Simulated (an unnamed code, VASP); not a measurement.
**ZrPbSO2: VASP beside the unnamed code**

Aim: how closely do two programs agree when they are given the same cell, functional and k mesh? The cell is generated by rule, not measured, and may not be a known phase. The cell is taken from a series of runs on this material, whose earlier steps may have relaxed, scaled, displaced or heated it; both programs get it as it stands.

Main program and level: unnamed code; plane waves, with VASP 6.6.1 beside it; PBEsol.

The structure was built from a prototype and need not be the compound's stable phase.

### 1. Set-up

It takes space group P4mm (No. 99, tetragonal). Conventional cell: a = 3.999 Å, b = 3.999 Å, c = 5.660 Å, α = 90.00°, β = 90.00°, γ = 90.00°. Nearest to Zr lie 4 O at 2.06 Å and 1 S at 2.46 Å. Pb has 4 O at 2.60 Å and 4 S at 3.01 Å nearest. Nearest to O lie 2 Zr at 2.06 Å and 2 Pb at 2.60 Å. S has 1 Zr at 2.46 Å and 4 Pb at 3.01 Å nearest. Farther neighbours and most contacts between anions are not listed.

### 2. VASP: zone-centre phonons, PBEsol

Second derivatives magnify differences that forces hide, and they need a tight electronic threshold.

Lines of VASP's logs that name or quote its potential files are left out.

The input, INCAR:

```
SYSTEM = ZrPbSO2
PREC = Accurate
ENCUT = 600
EDIFF = 1E-08
NELM = 120
ISMEAR = 0
SIGMA = 0.01
LREAL = .FALSE.
ALGO = Normal
GGA = PS
NBANDS = 28
LASPH = .TRUE.
LORBIT = 11
LWAVE = .FALSE.
LCHARG = .FALSE.
ISIF = 2
IBRION = 8
LEPSILON = .TRUE.
GGA_COMPAT = .FALSE.
EFERMI = MIDGAP
KPAR = 2
```

The input, POSCAR:

```
ZrPbSO2
1.0
    3.9986024432      0.0000000000      0.0000000000
    0.0000000000      3.9986024432      0.0000000000
    0.0000000000      0.0000000000      5.6601946773
Zr Pb O S
1 1 2 1
Direct
    0.0000000000      0.0000000000      0.9865396322
    0.5000000000      0.5000000000      0.6028464169
    0.5000000000      0.0000000000      0.8965944159
    0.0000000000      0.5000000000      0.8965944159
    0.0000000000      0.0000000000      0.4204079339
```

The input, KPOINTS:

```
Automatic mesh
0
Gamma
6 6 4
0 0 0
```

The projector-augmented-wave data sets are Zr_sv, Pb_d, O and S (PBE family, release 64).

Started as:

```console
$ mpirun -np 2 vasp_std
```

Numbers of over 12 decimals in the logs are rounded to 6 here.

What it wrote:

```text
[banner, memory and clock lines left out]
running    2 mpi-ranks, on    1 nodes
 distrk:  each k-point on    1 cores,    2 groups
 distr:  one band on    1 cores,    1 groups

 POSCAR found type information on POSCAR ZrPbO S
 POSCAR found :  4 types and       5 ions
|                                                                             |
|               ----> ADVICE to this user running VASP <----                  |
|                                                                             |
|     You enforced a specific xc type in the INCAR file but a different       |
|     [... a line on the potential file left out ...]
|     I HOPE YOU KNOW WHAT YOU ARE DOING!                                     |
|                                                                             |

 LDA part: xc-table for (Slater+PW92), standard interpolation
 POSCAR, INCAR and KPOINTS ok, starting setup
 FFT: planning ... GRIDC
 FFT: planning ... GRID_SOFT
 FFT: planning ... GRID
 WAVECAR not read
 entering main loop
       N       E                     dE             d eps       ncg     rms          rms(c)
DAV:   1     0.544077115686E+03    0.54408E+03   -0.23969E+04  1680   0.187E+03
DAV:   2     0.293273659875E+02   -0.51475E+03   -0.49402E+03  1792   0.491E+02
DAV:   3    -0.401647162565E+02   -0.69492E+02   -0.67550E+02  2180   0.179E+02
DAV:   4    -0.443213349145E+02   -0.41566E+01   -0.41428E+01  2736   0.393E+01
DAV:   5    -0.444689009661E+02   -0.14757E+00   -0.14736E+00  2408   0.637E+00    0.259E+01
DAV:   6    -0.385057301293E+02    0.59632E+01   -0.32903E+01  2296   0.377E+01    0.109E+01
DAV:   7    -0.384006234359E+02    0.10511E+00   -0.32492E+00  2236   0.112E+01    0.726E+00
DAV:   8    -0.383850969513E+02    0.15526E-01   -0.57047E-01  2156   0.493E+00    0.109E+00
DAV:   9    -0.383717345762E+02    0.13362E-01   -0.13622E-01  2512   0.237E+00    0.781E-01
DAV:  10    -0.383723044273E+02   -0.56985E-03   -0.17690E-02  2160   0.104E+00    0.165E-01
DAV:  11    -0.383723957489E+02   -0.91322E-04   -0.12406E-03  2384   0.215E-01    0.909E-02
DAV:  12    -0.383725603927E+02   -0.16464E-03   -0.30175E-04  2056   0.135E-01    0.199E-02
DAV:  13    -0.383725705029E+02   -0.10110E-04   -0.23183E-05  2620   0.330E-02    0.189E-02
DAV:  14    -0.383725762796E+02   -0.57767E-05   -0.15939E-05  2020   0.239E-02    0.350E-03
DAV:  15    -0.383725768329E+02   -0.55330E-06   -0.97732E-07  2368   0.803E-03    0.179E-03
DAV:  16    -0.383725769637E+02   -0.13084E-06   -0.26344E-07  2104   0.308E-03    0.648E-04
DAV:  17    -0.383725769854E+02   -0.21701E-07   -0.30699E-08  1924   0.107E-03    0.342E-04
DAV:  18    -0.383725770019E+02   -0.16449E-07   -0.46335E-09  1376   0.469E-04    0.847E-05
DAV:  19    -0.383725770033E+02   -0.14297E-08   -0.11505E-09  1128   0.302E-04
   1 F= -.38372577E+02 E0= -.38372577E+02  d E =0.000000E+00
 Linear response reoptimize wavefunctions to high precision
DAV:   1    -0.383725770034E+02   -0.70941E-10   -0.26475E-10  1152   0.142E-04
 Linear response G [H, r] |phi>, progress :
  Direction:   1
       N       E                     dE             d eps       ncg     rms
RMM:   1    -0.173764559136E+03   -0.17376E+03    0.79848E+02  3108   0.177E+02
RMM:   2    -0.160477003697E+03    0.13288E+02   -0.68593E+01  3086   0.473E+01
RMM:   3    -0.161880026099E+03   -0.14030E+01   -0.12985E+01  3521   0.176E+01
RMM:   4    -0.162588633511E+03   -0.70861E+00   -0.50529E+00  3891   0.882E+00
RMM:   5    -0.162886834003E+03   -0.29820E+00   -0.19295E+00  4037   0.458E+00
RMM:   6    -0.162988501047E+03   -0.10167E+00   -0.60707E-01  4135   0.231E+00
RMM:   7    -0.163012403543E+03   -0.23902E-01   -0.18621E-01  4178   0.124E+00
RMM:   8    -0.163021005276E+03   -0.86017E-02   -0.69189E-02  4227   0.701E-01
RMM:   9    -0.163023132997E+03   -0.21277E-02   -0.24982E-02  4251   0.387E-01
RMM:  10    -0.163024374095E+03   -0.12411E-02   -0.17053E-02  4227   0.228E-01
RMM:  11    -0.163024944470E+03   -0.57037E-03   -0.15275E-02  4177   0.137E-01
RMM:  12    -0.163024966188E+03   -0.21718E-04   -0.17928E-03  4163   0.886E-02
RMM:  13    -0.163024927725E+03    0.38463E-04   -0.57233E-03  4125   0.577E-02
RMM:  14    -0.163024977231E+03   -0.49506E-04    0.27068E-03  4051   0.398E-02
RMM:  15    -0.163024959260E+03    0.17971E-04   -0.30265E-03  4026   0.283E-02
RMM:  16    -0.163024973719E+03   -0.14459E-04    0.14286E-03  3961   0.208E-02
RMM:  17    -0.163024969715E+03    0.40048E-05   -0.16251E-03  3952   0.161E-02
RMM:  18    -0.163024998126E+03   -0.28411E-04    0.63717E-04  3917   0.130E-02
RMM:  19    -0.163024979551E+03    0.18575E-04   -0.77039E-04  3891   0.110E-02
RMM:  20    -0.163024986658E+03   -0.71066E-05    0.10372E-03  3848   0.973E-03
RMM:  21    -0.163024977147E+03    0.95110E-05   -0.52457E-04  3830   0.888E-03
[...]
RMM:  17    -0.374591283641E+00   -0.71635E-07   -0.31265E-07  7470   0.264E-04    0.100E-05
RMM:  18    -0.374591296022E+00   -0.12382E-07   -0.17010E-07  7873   0.204E-04    0.515E-06
RMM:  19    -0.374591307764E+00   -0.11742E-07   -0.25067E-08  7547   0.164E-04    0.162E-05
RMM:  20    -0.374591327405E+00   -0.19641E-07   -0.11115E-07  7505   0.143E-04    0.448E-06
RMM:  21    -0.374591336213E+00   -0.88081E-08   -0.45809E-08  7641   0.127E-04    0.783E-07
 first order change of Fermi-energy   0.12663E-03
[...]
RMM:  21    -0.367396962213E+00   -0.42521E-08    0.79640E-08  6926   0.138E-04    0.187E-06
 first order change of Fermi-energy   0.33446E-04
 force on displaced ion       3 direction 2 :   0.000  -3.970   0.003
 Born effective charge ion    3 direction 2 :   0.000  -2.452  -0.000
 Linear response progress:
  Degree of freedom:   7/  9
       N       E                     dE             d eps       ncg     rms          rms(c)
RMM:   1    -0.379881294767E+00   -0.37988E+00    0.27126E-01  5638   0.274E+00
RMM:   2    -0.370291241087E+00    0.95901E-02   -0.17701E-02  4565   0.788E-01    0.214E-01
RMM:   3    -0.371387448316E+00   -0.10962E-02   -0.42786E-03  4844   0.359E-01    0.122E-01
RMM:   4    -0.372843910291E+00   -0.14565E-02   -0.14709E-03  5039   0.189E-01    0.307E-02
RMM:   5    -0.372842830312E+00    0.10800E-05   -0.29064E-04  5518   0.792E-02    0.124E-02
RMM:   6    -0.372839550421E+00    0.32799E-05   -0.88826E-05  5974   0.376E-02    0.565E-03
RMM:   7    -0.372847638148E+00   -0.80877E-05   -0.27203E-05  6177   0.179E-02    0.322E-03
RMM:   8    -0.372839748754E+00    0.78894E-05   -0.73631E-06  6251   0.900E-03    0.160E-03
RMM:   9    -0.372846852383E+00   -0.71036E-05   -0.30001E-06  6428   0.522E-03    0.694E-04
RMM:  10    -0.372846132987E+00    0.71940E-06   -0.83697E-07  6405   0.288E-03    0.187E-04
RMM:  11    -0.372846381974E+00   -0.24899E-06    0.45579E-07  6707   0.166E-03    0.194E-04
RMM:  12    -0.372846388944E+00   -0.69693E-08   -0.87452E-08  6669   0.990E-04    0.957E-05
 first order change of Fermi-energy  -0.29055E+00
 force on displaced ion       3 direction 3 :   0.000   0.000  -4.890
 Born effective charge ion    3 direction 3 :   0.000   0.000  -2.366
 Linear response progress:
  Degree of freedom:   8/  9
       N       E                     dE             d eps       ncg     rms          rms(c)
RMM:   1    -0.116638825014E+00   -0.11664E+00   -0.85590E-02  6585   0.115E+00
RMM:   2    -0.107936393751E+00    0.87024E-02   -0.13067E-02  5606   0.471E-01    0.107E-01
RMM:   3    -0.108415148486E+00   -0.47875E-03   -0.13941E-03  5694   0.188E-01    0.315E-02
RMM:   4    -0.108741171168E+00   -0.32602E-03   -0.27128E-04  5774   0.814E-02    0.197E-02
RMM:   5    -0.108943229711E+00   -0.20206E-03   -0.68440E-05  6043   0.392E-02    0.117E-02
RMM:   6    -0.108947573112E+00   -0.43434E-05   -0.15462E-05  6444   0.159E-02    0.296E-03
RMM:   7    -0.108962057746E+00   -0.14485E-04   -0.33737E-06  6836   0.668E-03    0.660E-04
RMM:   8    -0.108964239108E+00   -0.21814E-05   -0.15592E-07  7175   0.346E-03    0.606E-04
RMM:   9    -0.108963950953E+00    0.28815E-06   -0.24530E-06  7394   0.165E-03    0.784E-05
RMM:  10    -0.108965027219E+00   -0.10763E-05    0.93820E-06  7464   0.918E-04    0.344E-05
RMM:  11    -0.108964820967E+00    0.20625E-06   -0.32638E-07  7735   0.556E-04    0.204E-05
RMM:  12    -0.108964831895E+00   -0.10928E-07    0.39846E-06  7743   0.351E-04    0.333E-05
RMM:  13    -0.108964825246E+00    0.66485E-08   -0.30517E-07  7596   0.250E-04    0.720E-06
RMM:  14    -0.108964826368E+00   -0.11220E-08    0.17215E-06  7747   0.195E-04    0.762E-06
[...]
RMM:  19    -0.108964861057E+00    0.43822E-08   -0.50159E-07  6672   0.117E-04    0.113E-06
RMM:  20    -0.108964863924E+00   -0.28671E-08    0.57371E-07  6281   0.114E-04    0.250E-06
RMM:  21    -0.108964862596E+00    0.13278E-08   -0.57984E-07  6466   0.113E-04    0.442E-07
RMM:  22    -0.108964862276E+00    0.31946E-09    0.24637E-07  6157   0.111E-04    0.236E-06
RMM:  23    -0.108964862483E+00   -0.20638E-09   -0.54533E-07  5998   0.110E-04    0.643E-07
RMM:  24    -0.108964862610E+00   -0.12751E-09    0.26946E-07  5895   0.110E-04    0.203E-06
RMM:  25    -0.108964862995E+00   -0.38470E-09   -0.37421E-07  5763   0.109E-04    0.537E-07
RMM:  26    -0.108964862421E+00    0.57393E-09    0.48925E-08  5649   0.110E-04    0.238E-06
 first order change of Fermi-energy  -0.57405E-04
 force on displaced ion       5 direction 1 :  -2.700   0.000   0.003
 Born effective charge ion    5 direction 1 :  -2.410   0.000   0.000
 Linear response progress:
  Degree of freedom:   9/  9
       N       E                     dE             d eps       ncg     rms          rms(c)
RMM:   1    -0.132376949591E+00   -0.13238E+00   -0.11365E-01  3706   0.130E+00
RMM:   2    -0.121687320747E+00    0.10690E-01   -0.10904E-02  3328   0.406E-01    0.218E-01
RMM:   3    -0.121798662669E+00   -0.11134E-03   -0.19080E-03  3099   0.233E-01    0.133E-01
RMM:   4    -0.122192829855E+00   -0.39417E-03   -0.82160E-04  3479   0.125E-01    0.624E-02
RMM:   5    -0.122275476532E+00   -0.82647E-04   -0.27227E-04  3472   0.672E-02    0.230E-02
RMM:   6    -0.122312329919E+00   -0.36853E-04   -0.88614E-05  3718   0.340E-02    0.745E-03
RMM:   7    -0.122324691926E+00   -0.12362E-04   -0.28403E-05  3826   0.175E-02    0.314E-03
RMM:   8    -0.122328431554E+00   -0.37396E-05   -0.80664E-06  3721   0.100E-02    0.157E-03
RMM:   9    -0.122331921799E+00   -0.34902E-05   -0.11652E-05  3922   0.557E-03    0.628E-04
RMM:  10    -0.122332067085E+00   -0.14529E-06   -0.19328E-05  3892   0.313E-03    0.522E-04
RMM:  11    -0.122332260926E+00   -0.19384E-06   -0.10125E-05  3933   0.183E-03    0.387E-04
RMM:  12    -0.122332286898E+00   -0.25972E-07   -0.71361E-06  3917   0.125E-03    0.192E-04
RMM:  13    -0.122331727731E+00    0.55917E-06   -0.25720E-06  3953   0.835E-04    0.166E-04
RMM:  14    -0.122331824502E+00   -0.96771E-07   -0.42501E-06  3992   0.525E-04    0.143E-04
[...]
RMM:  19    -0.122332115426E+00   -0.99939E-08   -0.33811E-07  4081   0.132E-04    0.719E-06
RMM:  20    -0.122332127097E+00   -0.11672E-07   -0.25067E-07  4068   0.116E-04    0.256E-06
RMM:  21    -0.122332123441E+00    0.36562E-08   -0.41903E-07  4024   0.105E-04    0.155E-06
RMM:  22    -0.122332118424E+00    0.50169E-08   -0.17867E-07  3882   0.991E-05    0.530E-06
RMM:  23    -0.122332125310E+00   -0.68861E-08   -0.42303E-07  3901   0.951E-05    0.143E-06
RMM:  24    -0.122332127732E+00   -0.24223E-08   -0.12369E-07  3877   0.919E-05    0.109E-06
RMM:  25    -0.122332127810E+00   -0.77592E-10   -0.58286E-07  3631   0.900E-05    0.107E-06
RMM:  26    -0.122332127878E+00   -0.67736E-10    0.55940E-08  3480   0.888E-05    0.123E-06
 first order change of Fermi-energy   0.13140E+01
 force on displaced ion       5 direction 3 :  -0.000   0.000 -10.295
 Born effective charge ion    5 direction 3 :   0.000   0.000  -3.649
 Born effective charges drift removed
 Linear response finished
```

[end of part 1 of 3]

[Lines on the potential files, build, host, timing and source positions are cut from VASP's logs without a mark.]

[Logs are printed without paths, hosts, clocks, repeated set-up lines and the standing remarks that a program may print on its own settings, such as how far it seeks lower states.]

[Hosts, paths, dates, database ids (printed as entryN), source tags and the programs' standing remarks are cut or masked in the printed files.]

[VASP runs that did not converge can be left out without a line of their own.]
